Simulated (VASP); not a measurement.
Consider the following.

```yaml
crystal:
  lattice:
    - [-1.62119, 1.62119, 1.62119]
    - [1.62119, -1.62119, 1.62119]
    - [1.62119, 1.62119, -1.62119]
  atoms:
    - { symbol: Nb, position: [0.00000, 0.00000, 0.00000] }
```

Computed with LDA (Ceperley-Alder, Perdew-Zunger), VASP's LDA PAW potentials (set 64) (plane waves; VASP). Numerical set-up: 480 eV cut-off, 18×18×18 Γ-centred mesh, first-order Methfessel-Paxton smearing of 0.10 eV, potentials Nb_sv.

Stress in GPa, positive for a compressed cell; the cube axes lie along x, y and z, and the ions stay on their sites.

```csv
strain,σxx,σyy,σzz
none,0.55,0.55,0.55
"εxx = +0.5 %, εyy = +0.5 %",-1.53,-1.53,-0.91
"εxx = -0.5 %, εyy = -0.5 %",2.67,2.67,2.14
"εxx = +1.0 %, εyy = +1.0 %",-3.57,-3.57,-2.27
"εxx = -1.0 %, εyy = -1.0 %",4.86,4.86,3.77
"εxx = +1.5 %, εyy = +1.5 %",-5.48,-5.48,-3.60
"εxx = -1.5 %, εyy = -1.5 %",7.22,7.22,5.38
"εxx = +2.0 %, εyy = +2.0 %",-7.24,-7.24,-4.98
"εxx = -2.0 %, εyy = -2.0 %",9.77,9.77,6.93
```

**Question.** Fit C11 and C12 to these rows, and predict the stress for εxx = -2.5 %, εyy = -2.5 %.

**Answer.** Least squares on Δσ_i = −C11 ε_i − C12 (ε_j + ε_k) over all components shown gives C11 = 274 GPa and C12 = 150 GPa, and so σxx, σyy, σzz = 11.15, 11.15, 8.03 GPa. The run gave 12.49, 12.49, 8.51 GPa; the difference holds the non-linear terms and numerical noise.

Left out are shears, moved atoms, failed runs and, from the fit, strains over 2.5 %.

The compound is Nb in the bcc structure.
